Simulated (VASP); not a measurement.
VASP runs on CuI (space group P6_3mc) share one base input (LDA (Ceperley-Alder, Perdew-Zunger), plane waves, VASP's LDA PAW potentials (set 64)) and change the settings named in each case.

### KPOINTS
```
Automatic mesh
0
Gamma
5 5 3
0 0 0
```

INCAR:
```
# general
SYSTEM   =  CuI
PREC     =  Accurate
ENCUT    =  300   # plane-wave cut-off (eV)
LREAL    =  F
LASPH    =  T   # aspherical one-centre terms

# electronic loop
EDIFF    =  1E-6   # SCF stop (eV)
NELM     =  100   # most electronic steps
ALGO     =  Normal
LMAXMIX  =  4   # l cut-off of mixed one-centre charges

# smearing
ISMEAR   =  0   # Gaussian
SIGMA    =  0.01

# ions
ISIF     =  2   # forces and stress, cell fixed

# output
LWAVE    =  F
LCHARG   =  F
```

**POSCAR**
```
CuI
1.0
  4.2437000000   0.0000000000   0.0000000000
 -2.1218500000   3.6751520000   0.0000000000
  0.0000000000   0.0000000000   6.9883600000
Cu I
2 2
Cartesian
  2.1218521218   1.2250494416   6.0986020048
 -0.0000021219   2.4501025584   2.6044220048
  2.1218521218   1.2250494416   3.5103929952
 -0.0000021219   2.4501025584   0.0162129952
```

POTCAR, in this order: Cu I (LDA.64 set). Program: vasp_std.

```tsv
change	E(σ→0) (eV/atom)	pressure (GPa)
base run	-3.4698	-3.95
GGA = PS, POTCAR Cu I (PBE.64 set)	-3.1500	-2.14
GGA_COMPAT = .FALSE., LNONCOLLINEAR = .TRUE., LSORBIT = .TRUE., MAGMOM = 0.0 0.0 0.0 0.0 0.0 0.0 0.0 0.0 0.0 0.0 0.0 0.0, program vasp_ncl	-3.5379	-3.97
KPOINTS 3×3×2 Γ-centred mesh	-3.4276	-3.50
LDAU = .TRUE., LDAUJ = 0 0, LDAUL = 2 -1, LDAUTYPE = 2, LDAUU = 7.0 0	-2.5692	-3.10
```
 Energies of different potentials or functionals have different zeros.

The structure comes from a computed database's CuI entry (P6_3mc); how it stands against other phases isn't given here. The cell was not relaxed at this level.
